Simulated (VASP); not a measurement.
Write the native input for VASP 6.6.1 that does the following.

```yaml
Task: single point
Functional: PBE
Dispersion: D4
Potentials_or_basis: VASP PAW PBE potentials, release 64 (Ni, C, Ag)
Cutoff: 520 eV
k_mesh: 3 × 6 × 1, shifted
Occupations: gaussian, width 0.2201 eV
Spin: collinear spin, zero start
Starting_moments: "[0.0, 0.0, 0.0, 0.0, 0.0] μB"
Dipole_correction: yes
Further_INCAR_settings: ALGO = Normal; EDIFF = 1e-06; NBANDS = 32
```

The structure of NiAg2C2 lies in POSCAR:

```
NiAg2C2
1.0
   -8.2583060000      0.0000000000      0.0000000000
   -0.3029960000      2.8769780000      0.0000000000
    0.0000000000      0.0000000000    -18.9506065600
Ni C Ag
1 2 2
Direct
    0.0507300000      0.4234540000      0.4485344500
    0.1376000000      0.9223800000      0.4826881500
    0.8914940000      0.5074970000      0.5345194900
    0.3668510000      0.2761860000      0.5514655400
    0.6725040000      0.0882500000      0.4778761900
```

The cell was built by a generator and needn't be a form met in nature.

The input as run:

INCAR

```
SYSTEM = NiAg2C2
  PREC = Accurate
  ENCUT = 520
  EDIFF = 1E-6
  ISMEAR = 0
  SIGMA = 0.2201
  LREAL = .FALSE.
  LASPH = .TRUE.
  NELM = 150
  ALGO = Normal
  ISIF = 2
  LWAVE = .FALSE.
  LCHARG = .TRUE.
  ISPIN = 2
  MAGMOM = 0 0 0 0 0
  LORBIT = 11
  LMAXMIX = 4
  LDIPOL = .TRUE.
  IDIPOL = 3
  DIPOL = 0.5 0.5 0.499
  GGA = PE
  IVDW = 13
  LELF = .TRUE.
  LVHAR = .TRUE.
  LVACPOTAV = .TRUE.
  NBANDS = 32
```

KPOINTS

```
Automatic mesh
0
Gamma
  3 6 1
  0.5 0 0
```

Potentials or basis: VASP PAW PBE potentials, release 64 (Ni, C, Ag).

The run is started by

```sh
$ cat potpaw_PBE.64/Ni/POTCAR potpaw_PBE.64/C/POTCAR potpaw_PBE.64/Ag/POTCAR > POTCAR
$ mpirun -np 1 vasp_std > vasp.out
```

Results of the run:

```yaml
Largest_force: 3.063 eV/Å
Band_gap_on_the_k_mesh: none (metal or under the smearing width)
Net_moment: 0.00 μB per cell
Valence_electrons_inside_the_program's_atomic_spheres: Ni 9.58; C 2.25, 2.01; Ag 9.70, 9.71
Dispersion_energy_per_atom: -0.167 eV
Work_function_of_the_upper_face: 5.06 eV
Work_function_of_the_lower_face: 4.55 eV
```

Caveat: the k mesh is coarse (spacing up to 0.36 Å⁻¹), so the values aren't converged.

Wall time 7.4 min on 1 thread of Intel(R) Xeon(R) 6975P-C (Granite Rapids), on a shared host, peak memory 0.79 GiB.
